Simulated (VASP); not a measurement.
# ZnPS3 (Pm-3m) in VASP: further runs, part 2 of 2

VASP 6.6.1.

## (4) Single point, r2SCAN

This run uses another cell than the first one, of 19.18 Å³/atom, 0.997 times its volume.

File POSCAR:

```
ZnPS3
1.0
    4.5774939375      0.0000000000      0.0000000000
    0.0000000000      4.5774939375      0.0000000000
    0.0000000000      0.0000000000      4.5774939375
Zn P S
1 1 3
Direct
    0.5000000000      0.5000000000      0.5000000000
    0.0000000000      0.0000000000      0.0000000000
    0.0000000000      0.5000000000      0.5000000000
    0.5000000000      0.0000000000      0.5000000000
    0.5000000000      0.5000000000      0.0000000000
```

File INCAR.step1:

```
ALGO = Normal ; EDIFF = 1E-4
ENCUT = 520 ; GGA = PE
ISMEAR = 0 ; LASPH = T
LCHARG = F ; LREAL = F
LWAVE = T ; NBANDS = 26
NELM = 100 ; PREC = Accurate
SIGMA = 0.1
```

File INCAR.step2:

```
ALGO = Normal ; EDIFF = 1E-7
ENCUT = 520 ; ISIF = 2
ISMEAR = 0 ; ISTART = 1
LASPH = T ; LCHARG = F
LMIXTAU = T ; LREAL = F
LWAVE = F ; METAGGA = R2SCAN
NBANDS = 26 ; NELM = 100
PREC = Accurate ; SIGMA = 0.1
```

File KPOINTS:

```
k-points
0
Gamma
  8 8 8
```

Potentials or basis: VASP PAW PBE potentials, release 64 (Zn, P, S).

Launch:

```
$ cat potpaw_PBE.64/Zn/POTCAR potpaw_PBE.64/P/POTCAR potpaw_PBE.64/S/POTCAR > POTCAR
$ cp INCAR.step1 INCAR
$ mpirun -np 1 vasp_std > vasp.out
$ cp INCAR.step2 INCAR
$ mpirun -np 1 vasp_std > vasp.out
```

OUTCAR:

```text
EDIFF = 1E-7
   ENCUT = 520
   ISIF = 2
   ISMEAR = 0
   ISTART = 1
   LASPH = T
   LREAL = F
   METAGGA = R2SCAN
   NELM = 100
   PREC = Accurate

 ion  position               nearest neighbor table
   1  0.500  0.500  0.500-   3 2.29   4 2.29   5 2.29   5 2.29   4 2.29   3 2.29
   2  0.000  0.000  0.000-
   3  0.000  0.500  0.500-   1 2.29   1 2.29
   4  0.500  0.000  0.500-   1 2.29   1 2.29
   5  0.500  0.500  0.000-   1 2.29   1 2.29

  LATTYP: Found a simple cubic cell.
 ALAT       =     4.5774939375

  Lattice vectors:

 A1 = (   4.5774939375,   0.0000000000,   0.0000000000)
 A2 = (   0.0000000000,   4.5774939375,   0.0000000000)
 A3 = (   0.0000000000,   0.0000000000,   4.5774939375)

Analysis of symmetry for initial positions (statically):
=====================================================================
 Subroutine PRICEL returns:
 Original cell was already a primitive cell.

 Routine SETGRP: Setting up the symmetry group for a
 simple cubic supercell.

 Subroutine GETGRP returns: Found 48 space group operations
 (whereof 48 operations were pure point group operations)
 out of a pool of 48 trial point group operations.

The static configuration has the point symmetry O_h .

Analysis of symmetry for dynamics (positions and initial velocities):
=====================================================================
 Subroutine PRICEL returns:
 Original cell was already a primitive cell.

 Routine SETGRP: Setting up the symmetry group for a
 simple cubic supercell.

 Subroutine GETGRP returns: Found 48 space group operations
 (whereof 48 operations were pure point group operations)
 out of a pool of 48 trial point group operations.

The dynamic configuration has the point symmetry O_h .

 Subroutine INISYM returns: Found 48 space group operations
 (whereof 48 operations are pure point group operations),
 and found     1 'primitive' translations

----------------------------------------------------------------------------------------

                                     Primitive cell

  volume of cell :      95.9143

  direct lattice vectors                    reciprocal lattice vectors
     4.577493937  0.000000000  0.000000000     0.218460147  0.000000000  0.000000000
     0.000000000  4.577493937  0.000000000     0.000000000  0.218460147  0.000000000
     0.000000000  0.000000000  4.577493937     0.000000000  0.000000000  0.218460147

  length of vectors
     4.577493937  4.577493937  4.577493937     0.218460147  0.218460147  0.218460147

  position of ions in fractional coordinates (direct lattice)
     0.500000000  0.500000000  0.500000000
     0.000000000  0.000000000  0.000000000
     0.000000000  0.500000000  0.500000000
     0.500000000  0.000000000  0.500000000
     0.500000000  0.500000000  0.000000000

  ion indices of the primitive-cell ions
   primitive index   ion index
                 1           1
                 2           2
                 3           3
[... 22 lines left out ...]
     0.000000000  0.000000000  0.000000000

 Subroutine IBZKPT returns following result:
 ===========================================

 Found     35 irreducible k-points:

 Following reciprocal coordinates:
            Coordinates               Weight
  0.000000  0.000000  0.000000      1.000000
  0.125000  0.000000  0.000000      6.000000
  0.250000  0.000000  0.000000      6.000000
  0.375000  0.000000  0.000000      6.000000
  0.500000  0.000000  0.000000      3.000000
  0.125000  0.125000  0.000000     12.000000
[... 16 lines left out ...]
  0.375000  0.375000  0.125000     24.000000
  0.500000  0.375000  0.125000     24.000000
 [... further k-points ...]
   k-points           NKPTS =     35   k-points in BZ     NKDIM =     35   number of bands    NBANDS=     26
   number of dos      NEDOS =    301   number of ions     NIONS =      5
   total plane-waves  NPLWV =  46656
   dimension x,y,z NGX =    36 NGY =   36 NGZ =   36
   dimension x,y,z NGXF=    72 NGYF=   72 NGZF=   72
   ions per type =               1   1   3
   NGX,Y,Z   is equivalent  to a cutoff of  13.07, 13.07, 13.07 a.u.
   NGXF,Y,Z  is equivalent  to a cutoff of  26.15, 26.15, 26.15 a.u.
 SYSTEM =  unknown system
   PREC   = accura    normal or accurate (medium, high low for compatibility)
   ISTART =      1    job   : 0-new  1-cont  2-samecut
   ICHARG =      0    charge: 1-file 2-atom 10-const
   ISPIN  =      1    spin polarized calculation?
   LNONCOLLINEAR =      F non collinear calculations
   LSORBIT =      F    spin-orbit coupling
   LASPH  =      T    aspherical Exc in radial PAW
   ENCUT  =  520.0 eV  38.22 Ry    6.18 a.u.   8.51  8.51  8.51*2*pi/ulx,y,z
   NELM   =    100;   NELMIN=  2; NELMDL=  0     # of ELM steps
   EDIFF  = 0.1E-06   stopping-criterion for ELM
   LREAL  =      F    real-space projection
   EDIFFG = 0.1E-05   stopping-criterion for IOM
   NSW    =      0    number of steps for IOM
   IBRION =     -1    ionic relax: 0-MD 1-quasi-New 2-CG
   NFREE  =      0    steps in history (QN), initial steepest desc. (CG)
   ISIF   =      2    stress and relaxation
   ISYM   =      2    0-nonsym 1-usesym 2-fastsym
   POTIM  = 0.5000    time-step for ionic-motion
   TEBEG  =    0.0;   TEEND  =   0.0 temperature during run
   PSTRESS=    0.0 pullay stress
   NELECT =      35.0000    total number of electrons
   NUPDOWN=      -1.0000    fix difference up-down
   EMIN   =  10.00;   EMAX   =-10.00  energy-range for DOS
   EFERMI =   0.00;   METHOD = LEGACY
   ISMEAR =     0;   SIGMA  =   0.10  broadening in eV -4-tet -1-fermi 0-gaus
   EFERMI_NEDOS =   21; number of points for ismear=-14 and -15
   IALGO  =     38    algorithm
   IMIX   =      4    mixing-type and parameters
     AMIX     =   0.40;   BMIX     =  1.00
     AMIX_MAG =   1.60;   BMIX_MAG =  1.00
  volume/ion in A,a.u.               =      19.18       129.45
  Fermi-wavevector in a.u.,A,eV,Ry     =   1.169867  2.210728 18.620773  1.368588
  Thomas-Fermi vector in A             =   2.306333
   LORBIT       =      0    0 simple, 1 ext, 2 COOP (PROOUT), +10 PAW based schemes
   METAGGA = R2SCAN    functional components
   LHFCALC =     F    Hartree Fock is set to
   AEXX    =    0.0000 exact exchange contribution
   IVDW    =     0    specifies the selected vdW correction
   LEPSILON=     F    determine dielectric tensor
   LRPA    =     F    only Hartree local field effects (RPA)
 non-spin polarized calculation
 Gauss-broadening in eV      SIGMA  =   0.10
  energy-cutoff  :      520.00
  volume of cell :       95.91
 maximum number of plane-waves:      2612
 NGX is ok and might be reduce to    36
   NGX = 17   NGY = 17   NGZ = 17

 number of electron      34.9999994 magnetization

 Free energy of the ion-electron system (eV)
  ---------------------------------------------------
  ext. energy  EPLUGINS =         0.00000000
  ---------------------------------------------------
  free energy    TOTEN  =       -37.32944034 eV

  energy without entropy =      -37.30744566  energy(sigma->0) =      -37.31844300

 E-fermi :   3.8516     XC(G=0): -10.6315

 val. band max:        3.8413337259   @ k =   0.5000   0.2500   0.2500
 cond. band min:       3.8670378202   @ k =   0.5000   0.3750   0.1250
 fundamental gap:      0.0257040944
 Fermi energy:         3.8515706071

 k-point     1 :       0.0000    0.0000    0.0000
  band No.  band energies     occupation
      1     -11.0452      2.00000
      2      -8.4090      2.00000
      3      -8.4090      2.00000
      4      -5.4938      2.00000
      5      -3.3304      2.00000
      6      -3.3304      2.00000
[... 685 lines left out ...]
     25      13.3912      0.00000
     26      13.4009      0.00000

 [... further k-points ...]

------------------------ aborting loop because EDIFF is reached ----------------------------------------

  FORCE on cell =-STRESS in cart. coord.  units (eV):
  Direction    XX          YY          ZZ          XY          YZ          ZX
  --------------------------------------------------------------------------------------
  -------------------------------------------------------------------------------------
  Total        0.0209016      0.0209016      0.0209016     -0.0000000     -0.0000000      0.0000000
  in kB        0.3491465      0.3491465      0.3491465     -0.0000000     -0.0000000      0.0000000
  external PRESSURE =       0.3491465 kB  Pullay stress =       0.0000000 kB

 VOLUME and BASIS-vectors are now :
 -----------------------------------------------------------------------------
  energy-cutoff  :      520.00
  volume of cell :       95.91
      direct lattice vectors                 reciprocal lattice vectors
     4.577493937  0.000000000  0.000000000     0.218460147  0.000000000  0.000000000
     0.000000000  4.577493937  0.000000000     0.000000000  0.218460147  0.000000000
     0.000000000  0.000000000  4.577493937     0.000000000  0.000000000  0.218460147

 POSITION                                       TOTAL-FORCE (eV/Angst)
 -----------------------------------------------------------------------------------
      2.28875      2.28875      2.28875         0.000000      0.000000      0.000000
      0.00000      0.00000      0.00000         0.000000      0.000000      0.000000
      0.00000      2.28875      2.28875         0.000000      0.000000      0.000000
      2.28875      0.00000      2.28875         0.000000      0.000000      0.000000
      2.28875      2.28875      0.00000         0.000000      0.000000      0.000000
 -----------------------------------------------------------------------------------
    total drift:                                0.000000      0.000000      0.000000

  FREE ENERGIE OF THE ION-ELECTRON SYSTEM (eV)
  ---------------------------------------------------
  free  energy   TOTEN  =       -37.3294403431 eV

  energy  without entropy=      -37.3074456645  energy(sigma->0) =      -37.31844300
```

Wall time 2.1 min (1 thread of Intel Xeon 6975P-C (Granite Rapids), shared host); peak memory 0.26 GiB.

What came out:

```
Free energy : -37.3294 eV
Pressure    : 0.0 GPa
```

Levels at points of the mesh, in eV from the Fermi level:
| k point | band 16 | band 17 | band 18 | band 19 | band 20 | band 21 |
| --- | --- | --- | --- | --- | --- | --- |
| (0.00, 0.00, 0.00) | -0.91 | -0.91 | -0.91 | 1.96 | 1.96 | 1.96 |
| (0.50, 0.00, 0.00) | -1.44 | -0.60 | -0.56 | -0.56 | 0.97 | 0.97 |
| (0.50, 0.50, 0.00) | -1.64 | -0.78 | 0.64 | 0.73 | 1.36 | 1.36 |
| (0.50, 0.50, 0.50) | 0.71 | 0.78 | 0.78 | 1.87 | 1.87 | 1.87 |

Caveat: the PAW data sets were made with another functional, which shifts forces and pressure a little.

## (5) Relaxation of cell and atoms, r2SCAN

This run uses another cell than the first one, of 22.03 Å³/atom, 1.145 times its volume.

POSCAR: that of step 4 with these lines changed.

```diff
@@ -2,5 +2,5 @@
 1.0
-    4.5774939375      0.0000000000      0.0000000000
-    0.0000000000      4.5774939375      0.0000000000
-    0.0000000000      0.0000000000      4.5774939375
+    4.7935626367      0.0000000000      0.0000000000
+    0.0000000000      4.7935626367      0.0000000000
+    0.0000000000      0.0000000000      4.7935626367
 Zn P S
```

File INCAR.step1:

```
SYSTEM = ZnPS3
ALGO = Normal
EDIFF = 1E-4
ENCUT = 600
GGA = PE
ISMEAR = 0
LASPH = .TRUE.
LCHARG = .FALSE.
LREAL = .FALSE.
LWAVE = .TRUE.
NELM = 80
PREC = Accurate
SIGMA = 0.1
```

File INCAR.step2:

```
SYSTEM = ZnPS3
ALGO = Normal
EDIFF = 1E-6
EDIFFG = -0.04
ENCUT = 600
IBRION = 2
ISIF = 3
ISMEAR = 0
ISTART = 1
LASPH = .TRUE.
LCHARG = .FALSE.
LMIXTAU = .TRUE.
LREAL = .FALSE.
LWAVE = .FALSE.
METAGGA = R2SCAN
NELM = 80
NSW = 90
PREC = Accurate
SIGMA = 0.1
```

File KPOINTS:

```
k-points
0
G
  4 4 4
  0 0 0
```

Launch:

```
$ cat potpaw_PBE.64/Zn/POTCAR potpaw_PBE.64/P/POTCAR potpaw_PBE.64/S/POTCAR > POTCAR
$ cp INCAR.step1 INCAR
$ mpirun -np 1 vasp_std > vasp.out
$ cp INCAR.step2 INCAR
$ mpirun -np 1 vasp_std > vasp.out
```

It took 2.3 min on 1 thread of Intel Xeon 6975P-C (Granite Rapids), shared host; peak memory 0.27 GiB.

Results (log left out):

- Free energy: -37.3964 eV
- Relaxed volume: 19.22 Å³/atom
- Relaxed cell: a = 4.581 Å, b = 4.581 Å, c = 4.581 Å, α = 90.00°, β = 90.00°, γ = 90.00°
- Space group after relaxing (to 0.05 Å): Pm-3m (No. 221)
- Energy gained by relaxing: 70.8 meV/atom
- Ionic steps: 3
- Pressure after relaxing: 0.0 GPa

Step by step:
| step | energy change (eV) | largest force (eV/Å) | pressure (GPa) | volume (Å³) |
| --- | --- | --- | --- | --- |
| 1 | 0.0000 | 0.0000 | -7.11 | 110.15 |
| 2 | -0.3522 | 0.0000 | 0.65 | 95.29 |
| 3 | -0.3538 | 0.0000 | 0.03 | 96.12 |

Final structure:
```cif
data_structure
_symmetry_space_group_name_H-M 'P 1'
_symmetry_Int_Tables_number 1
_cell_length_a 4.5808
_cell_length_b 4.5808
_cell_length_c 4.5808
_cell_angle_alpha 90.000
_cell_angle_beta 90.000
_cell_angle_gamma 90.000
_cell_volume 96.12
loop_
_atom_site_label
_atom_site_type_symbol
_atom_site_fract_x
_atom_site_fract_y
_atom_site_fract_z
_atom_site_occupancy
Zn1 Zn 0.50000 0.50000 0.50000 1
P1 P 0.00000 0.00000 0.00000 1
S1 S 0.00000 0.50000 0.50000 1
S2 S 0.50000 0.00000 0.50000 1
S3 S 0.50000 0.50000 0.00000 1
```

Levels at points of the mesh, in eV from the Fermi level:
| k point | band 14 | band 15 | band 16 | band 17 | band 18 | band 19 | band 20 | band 21 |
| --- | --- | --- | --- | --- | --- | --- | --- | --- |
| (0.00, 0.00, 0.00) | -1.27 | -1.27 | -0.81 | -0.81 | -0.81 | 2.03 | 2.03 | 2.03 |
| (0.50, 0.00, 0.00) | -2.47 | -1.52 | -1.35 | -0.52 | -0.45 | -0.45 | 1.05 | 1.05 |
| (0.50, 0.50, 0.00) | -2.56 | -1.54 | -1.54 | -0.71 | 0.73 | 0.87 | 1.44 | 1.44 |
| (0.50, 0.50, 0.50) | 0.80 | 0.80 | 0.80 | 0.92 | 0.92 | 1.94 | 1.94 | 1.94 |

Caveat: the PAW data sets were made with another functional, which shifts forces and pressure a little.

## (6) Overview

```csv
task,cell,k mesh,cutoff (eV),gap on the mesh (eV),pressure (GPa)
single point,"a = 4.582 Å, 5 atoms",4 × 4 × 4,520,none,-0.1
single point,"a = 4.794 Å, 5 atoms",4 × 4 × 4,520,none,-7.1
single point,"a = 4.577 Å, 5 atoms",8 × 8 × 8,520,none,0.0
relaxation of cell and atoms,"relaxed from a = 4.794 Å, 5 atoms",4 × 4 × 4,600,none,0.0
```

Alike in all rows: level r2SCAN; potentials or basis VASP PAW PBE potentials, release 64 (Zn, P, S); no spin polarisation; smearing gaussian 0.1 eV.

Caveats: the PAW data sets were made with another functional, which shifts forces and pressure a little.

Absolute energies hang on the potentials; compare differences alone.
